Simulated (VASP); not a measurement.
These are PBE GGA with D4 dispersion, VASP's PBE PAW potentials (set 64) (plane waves; VASP) values and carry that method's errors.

The input files of a VASP run:

### INCAR
```
! general
SYSTEM   =  SrTe
PREC     =  Accurate
ENCUT    =  520
LREAL    =  F   ! projection in real space or not
LASPH    =  T   ! aspherical one-centre terms

! electronic loop
EDIFF    =  1E-7   ! SCF stop (eV)
NELM     =  100
ALGO     =  Normal
LMAXMIX  =  4   ! l cut-off of mixed one-centre charges

! smearing
ISMEAR   =  0   ! Gaussian
SIGMA    =  0.05   ! width (eV)

! functional
GGA      =  PE
IVDW     =  13

! ions
ISIF     =  2   ! forces and stress, cell fixed

! output
LWAVE    =  F
LCHARG   =  F
```

**POSCAR**
```
SrTe
1
    0.0000000000     3.3813518560     3.3813518560
    3.3813518560     0.0000000000     3.3813518560
    3.3813518560     3.3813518560     0.0000000000
Sr Te
1 1
Direct
  0.0000000000   0.0000000000   0.0000000000
  0.5000000000   0.5000000000   0.5000000000
```

File KPOINTS:
```
Automatic
0
G
  7 7 7
0 0 0
```

POTCAR, in this order: Sr_sv Te (PBE.64 set). Program: vasp_std.

Output of the run:

File OUTCAR:
```
 ion  position               nearest neighbor table
   1  0.000  0.000  0.000-   2 3.38   2 3.38   2 3.38   2 3.38   2 3.38   2 3.38
   2  0.500  0.500  0.500-   1 3.38   1 3.38   1 3.38   1 3.38   1 3.38   1 3.38
  LATTYP: Found a face centered cubic cell.
 ALAT       =     6.7627037120
 Subroutine PRICEL returns:
 Original cell was already a primitive cell.
 Subroutine GETGRP returns: Found 48 space group operations
The static configuration has the point symmetry O_h .
The dynamic configuration has the point symmetry O_h .
 Subroutine INISYM returns: Found 48 space group operations
 Subroutine IBZKPT returns following result:
 Found     20 irreducible k-points:

 Following reciprocal coordinates:
            Coordinates               Weight
  0.000000  0.000000  0.000000      1.000000
  0.142857  0.000000  0.000000      8.000000
  0.285714  0.000000  0.000000      8.000000
  0.428571  0.000000  0.000000      8.000000
  0.142857  0.142857  0.000000      6.000000
  0.285714  0.142857  0.000000     24.000000
  0.428571  0.142857  0.000000     24.000000
 -0.428571  0.142857  0.000000     24.000000
 -0.285714  0.142857  0.000000     24.000000
 -0.142857  0.142857  0.000000     12.000000
  0.285714  0.285714  0.000000      6.000000
  0.428571  0.285714  0.000000     24.000000
 -0.428571  0.285714  0.000000     24.000000
 -0.285714  0.285714  0.000000     12.000000
  0.428571  0.428571  0.000000      6.000000
 -0.428571  0.428571  0.000000     12.000000
  0.428571  0.285714  0.142857     24.000000
 -0.428571  0.285714  0.142857     48.000000
 -0.428571  0.428571  0.142857     24.000000
 -0.285714  0.428571  0.142857     24.000000
   k-points           NKPTS =     20   k-points in BZ     NKDIM =     20   number of bands    NBANDS=     12
   number of dos      NEDOS =    301   number of ions     NIONS =      2
   total plane-waves  NPLWV =  46656
   dimension x,y,z NGX =    36 NGY =   36 NGZ =   36
   dimension x,y,z NGXF=    72 NGYF=   72 NGZF=   72
   ions per type =               1   1
   PREC   = accura    normal or accurate (medium, high low for compatibility)
   ISTART =      0    job   : 0-new  1-cont  2-samecut
   ICHARG =      2    charge: 1-file 2-atom 10-const
   ISPIN  =      1    spin polarized calculation?
   LNONCOLLINEAR =      F non collinear calculations
   LSORBIT =      F    spin-orbit coupling
   INIWAV =      1    electr: 0-lowe 1-rand  2-diag
   ENCUT  =  520.0 eV  38.22 Ry    6.18 a.u.   8.89  8.89  8.89*2*pi/ulx,y,z
   NELM   =    100;   NELMIN=  2; NELMDL= -5     # of ELM steps
   EDIFF  = 0.1E-06   stopping-criterion for ELM
   LREAL  =      F    real-space projection
   NLSPLINE    = F    spline interpolate recip. space projectors
   LMAXMIX     =    4 max onsite mixed and CHGCAR
   VOSKOWN=      0    Vosko Wilk Nusair interpolation
   EDIFFG = 0.1E-05   stopping-criterion for IOM
   NSW    =      0    number of steps for IOM
   NBLOCK =      1;   KBLOCK =      1    inner block; outer block
   IBRION =     -1    ionic relax: 0-MD 1-quasi-New 2-CG
   NFREE  =      0    steps in history (QN), initial steepest desc. (CG)
   ISIF   =      2    stress and relaxation
   ISYM   =      2    0-nonsym 1-usesym 2-fastsym
   TEIN   =    0.0    initial temperature
   TEBEG  =    0.0;   TEEND  =   0.0 temperature during run
   SMASS  =  -3.00    Nose mass-parameter (am)
   PSTRESS=    0.0 pullay stress
   NELECT =      16.0000    total number of electrons
   EFERMI =   0.00;   METHOD = LEGACY
   ISMEAR =     0;   SIGMA  =   0.05  broadening in eV -4-tet -1-fermi 0-gaus
   IALGO  =     38    algorithm
   LDIAG  =      T    sub-space diagonalisation (order eigenvalues)
   IMIX   =      4    mixing-type and parameters
     AMIX     =   0.40;   BMIX     =  1.00
     AMIX_MAG =   1.60;   BMIX_MAG =  1.00
...
```

OSZICAR:
```
       N       E                     dE             d eps       ncg     rms          rms(c)
DAV:   1     0.772339660294E+02    0.77234E+02   -0.69670E+03   480   0.115E+03
DAV:   2    -0.328738395308E+01   -0.80521E+02   -0.74723E+02   568   0.208E+02
DAV:   3    -0.813639450839E+01   -0.48490E+01   -0.48260E+01   696   0.462E+01
DAV:   4    -0.836445273675E+01   -0.22806E+00   -0.22780E+00   752   0.942E+00
DAV:   5    -0.836749165854E+01   -0.30389E-02   -0.30388E-02   648   0.108E+00    0.139E+01
DAV:   6    -0.826113445068E+01    0.10636E+00   -0.21882E-01   600   0.269E+00    0.841E+00
DAV:   7    -0.826666583884E+01   -0.55314E-02   -0.24296E-01   676   0.323E+00    0.100E+00
DAV:   8    -0.826606921111E+01    0.59663E-03   -0.28817E-02   592   0.848E-01    0.273E-01
DAV:   9    -0.826634872693E+01   -0.27952E-03   -0.99403E-04   612   0.246E-01    0.870E-02
DAV:  10    -0.826656919647E+01   -0.22047E-03   -0.18402E-04   584   0.944E-02    0.191E-02
DAV:  11    -0.826659817896E+01   -0.28982E-04   -0.31402E-05   628   0.372E-02    0.262E-02
DAV:  12    -0.826659922544E+01   -0.10465E-05   -0.25766E-06   680   0.906E-03    0.323E-03
DAV:  13    -0.826659930243E+01   -0.76993E-07   -0.45465E-07   612   0.367E-03
   1 F= -.88524705E+01 E0= -.88524705E+01  d E =-.383903E-21
```

### OUTCAR
```
------------------------ aborting loop because EDIFF is reached ----------------------------------------
  Edisp (eV):   -0.58587
  FORCE on cell =-STRESS in cart. coord.  units (eV):
  Direction    XX          YY          ZZ          XY          YZ          ZX
  --------------------------------------------------------------------------------------
  Total      -0.88484    -0.88484    -0.88484     0.00000     0.00000     0.00000
  in kB     -18.33470   -18.33470   -18.33470     0.00000     0.00000     0.00000
  external pressure =      -18.33 kB  Pullay stress =        0.00 kB
  volume of cell :       77.32
      direct lattice vectors                 reciprocal lattice vectors
     0.000000000  3.381351856  3.381351856    -0.147869852  0.147869852  0.147869852
     3.381351856  0.000000000  3.381351856     0.147869852 -0.147869852  0.147869852
     3.381351856  3.381351856  0.000000000     0.147869852  0.147869852 -0.147869852
 POSITION                                       TOTAL-FORCE (eV/Angst)
 -----------------------------------------------------------------------------------
      0.00000      0.00000      0.00000        -0.000000      0.000000     -0.000000
      3.38135      3.38135      3.38135         0.000000     -0.000000      0.000000
 -----------------------------------------------------------------------------------
    total drift:                                0.000000      0.000000      0.000000
  FREE ENERGIE OF THE ION-ELECTRON SYSTEM (eV)
  ---------------------------------------------------
  free  energy   TOTEN  =        -8.8524705342 eV

  energy  without entropy=       -8.8524705342  energy(sigma->0) =       -8.85247053
```
(Selected blocks of OUTCAR.)

The compound is SrTe in the rock salt structure. This cell is one point of a volume scan, at 1.06 of the reference volume.
